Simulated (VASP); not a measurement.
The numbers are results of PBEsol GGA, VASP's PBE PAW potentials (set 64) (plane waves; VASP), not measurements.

The input files of a VASP run:

POSCAR:
```
F
1
    2.2448110000     0.0000000000     0.0000000000
    0.0000000000     2.2448110000     0.0000000000
    0.0000000000     0.0000000000     2.2448110000
F
1
Direct
  0.0000000000   0.0000000000   0.0000000000
```

**INCAR**
```
ALGO  =  Normal
EDIFF  =  1E-6
EDIFFG  =  -0.01
ENCUT  =  520
GGA  =  PS
IBRION  =  2
ISIF  =  3
ISMEAR  =  0
LASPH  =  .TRUE.
LCHARG  =  .FALSE.
LREAL  =  .FALSE.
LWAVE  =  .FALSE.
NELM  =  100
NSW  =  60
PREC  =  Accurate
SIGMA  =  0.05
SYSTEM  =  F
```

File KPOINTS:
```
Automatic mesh
0
Gamma
10 10 10
0 0 0
```

POTCAR, in this order: F (PBE.64 set). Program: vasp_std.

The resulting files:

OSZICAR:
```
       N       E                     dE             d eps       ncg     rms          rms(c)
DAV:   1     0.967479261548E+01    0.96748E+01   -0.38061E+03   854   0.874E+02
DAV:   2    -0.110965969324E+01   -0.10784E+02   -0.10363E+02   952   0.116E+02
DAV:   3    -0.115445747247E+01   -0.44798E-01   -0.44773E-01   945   0.847E+00
DAV:   4    -0.115449956057E+01   -0.42088E-04   -0.42088E-04   910   0.251E-01
DAV:   5    -0.115449962709E+01   -0.66518E-07   -0.66691E-07   966   0.853E-03    0.590E-01
DAV:   6    -0.114813589654E+01    0.63637E-02   -0.23550E-02   798   0.155E+00    0.149E-01
DAV:   7    -0.114807259432E+01    0.63302E-04   -0.18815E-03   861   0.451E-01    0.573E-02
DAV:   8    -0.114817894502E+01   -0.10635E-03   -0.67335E-05   833   0.963E-02    0.423E-03
DAV:   9    -0.114817889733E+01    0.47693E-07   -0.12107E-07   833   0.440E-03
   1 F= -.11481789E+01 E0= -.11467196E+01  d E =-.114818E+01
       N       E                     dE             d eps       ncg     rms          rms(c)
DAV:   1    -0.170180694766E+01   -0.55363E+00   -0.12493E+01   784   0.435E+01    0.566E+00
DAV:   2    -0.122468403438E+01    0.47712E+00   -0.15400E+00   784   0.127E+01    0.156E+00
DAV:   3    -0.119224049148E+01    0.32444E-01   -0.12968E-01   791   0.375E+00    0.307E-01
DAV:   4    -0.118976365339E+01    0.24768E-02   -0.23571E-03   784   0.633E-01    0.213E-02
DAV:   5    -0.118978146293E+01   -0.17810E-04   -0.34333E-05   847   0.833E-02    0.981E-03
DAV:   6    -0.118979350816E+01   -0.12045E-04   -0.50364E-06   798   0.285E-02    0.686E-04
DAV:   7    -0.118979347915E+01    0.29014E-07   -0.35852E-08   413   0.210E-03
   2 F= -.11897935E+01 E0= -.11885995E+01  d E =-.416146E-01
       N       E                     dE             d eps       ncg     rms          rms(c)
DAV:   1    -0.142707875289E+01   -0.23729E+00   -0.56237E+00   784   0.293E+01    0.376E+00
DAV:   2    -0.121662455564E+01    0.21045E+00   -0.65020E-01   784   0.839E+00    0.107E+00
DAV:   3    -0.120101663323E+01    0.15608E-01   -0.63160E-02   784   0.264E+00    0.195E-01
DAV:   4    -0.119993388626E+01    0.10827E-02   -0.10931E-03   784   0.447E-01    0.130E-02
DAV:   5    -0.119994319488E+01   -0.93086E-05   -0.10006E-05   868   0.460E-02    0.663E-03
DAV:   6    -0.119994933065E+01   -0.61358E-05   -0.23190E-06   791   0.195E-02    0.410E-04
DAV:   7    -0.119994932921E+01    0.14406E-08   -0.15065E-08   392   0.149E-03
   3 F= -.11999493E+01 E0= -.11989231E+01  d E =-.517704E-01
       N       E                     dE             d eps       ncg     rms          rms(c)
DAV:   1    -0.120262216716E+01   -0.26728E-02   -0.64533E-02   784   0.313E+00    0.400E-01
DAV:   2    -0.120022895655E+01    0.23932E-02   -0.72034E-03   784   0.888E-01    0.115E-01
DAV:   3    -0.120004338588E+01    0.18557E-03   -0.76300E-04   784   0.290E-01    0.193E-02
DAV:   4    -0.120003156260E+01    0.11823E-04   -0.13310E-05   784   0.504E-02    0.135E-03
DAV:   5    -0.120003179362E+01   -0.23102E-06   -0.77183E-08   392   0.362E-03
   4 F= -.12000318E+01 E0= -.11990233E+01  d E =-.518529E-01
```

**OUTCAR**
```
------------------------ aborting loop because EDIFF is reached ----------------------------------------
  FORCE on cell =-STRESS in cart. coord.  units (eV):
  Direction    XX          YY          ZZ          XY          YZ          ZX
  --------------------------------------------------------------------------------------
  Total        0.0034292      0.0034292      0.0034292     -0.0000000     -0.0000000      0.0000000
  in kB        0.5689040      0.5689040      0.5689040     -0.0000000     -0.0000000      0.0000000
  external PRESSURE =       0.5689040 kB  Pullay stress =       0.0000000 kB
  volume of cell :        9.66
      direct lattice vectors                 reciprocal lattice vectors
     2.129543844 -0.000000000 -0.000000000     0.469584133  0.000000000 -0.000000000
    -0.000000000  2.129543844 -0.000000000     0.000000000  0.469584133 -0.000000000
     0.000000000  0.000000000  2.129543844     0.000000000  0.000000000  0.469584133
 POSITION                                       TOTAL-FORCE (eV/Angst)
 -----------------------------------------------------------------------------------
      0.00000      0.00000      0.00000         0.000000      0.000000      0.000000
 -----------------------------------------------------------------------------------
    total drift:                                0.000000      0.000000     -0.000000
  FREE ENERGIE OF THE ION-ELECTRON SYSTEM (eV)
  ---------------------------------------------------
  free  energy   TOTEN  =        -1.2000317936 eV

  energy  without entropy=       -1.1980147160  energy(sigma->0) =       -1.19902325

 reached required accuracy - stopping structural energy minimisation
```
(Selected blocks of OUTCAR.)

**CONTCAR**
```
F
   1.00000000000000
     2.1295438438881580   -0.0000000000000000   -0.0000000000000000
    -0.0000000000000000    2.1295438438881580   -0.0000000000000000
     0.0000000000000000    0.0000000000000000    2.1295438438881580
  F
     1
Direct
     0.0000000000000000    0.0000000000000000    0.0000000000000000
```

Energy and stress use the plane-wave basis of the starting cell.

The structure was generated: F was put into the simple-cubic type (Pm-3m), which need not be its known phase. This run relaxes it without spin polarisation, so a magnetic state, which could lie lower and have another lattice constant, wasn't tried. Symmetry was kept, so distortions that lower it aren't found.
